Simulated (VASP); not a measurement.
Data:

```
CELL_PARAMETERS angstrom
      0.00000     3.11337     3.16078
      3.11337     0.00000     3.16078
      3.11337     3.11337     0.00000
ATOMIC_POSITIONS crystal
  Mg 0.25000 0.25000 0.25000
  Mg 0.75000 0.75000 0.75000
  Si 0.00000 0.00000 0.00000
```

Computed with PBEsol GGA, VASP's PBE PAW potentials (set 64) (plane waves; VASP 6.6.1). Numerical set-up: 480 eV cut-off, 6×6×6 Γ-centred mesh, Gaussian smearing of 0.050 eV, potentials Mg Si.

Problem. Estimate the energy per atom (σ→0), pressure.

Solution. 
| Quantity | Value |
|---|---|
| energy per atom (σ→0) | -3.212 eV/atom |
| pressure | 1.89 GPa |

Total energies compare only between runs with the same potentials, cut-off and functional.

The compound is Mg2Si in the antifluorite structure. This cell was strained or had an atom moved on purpose.
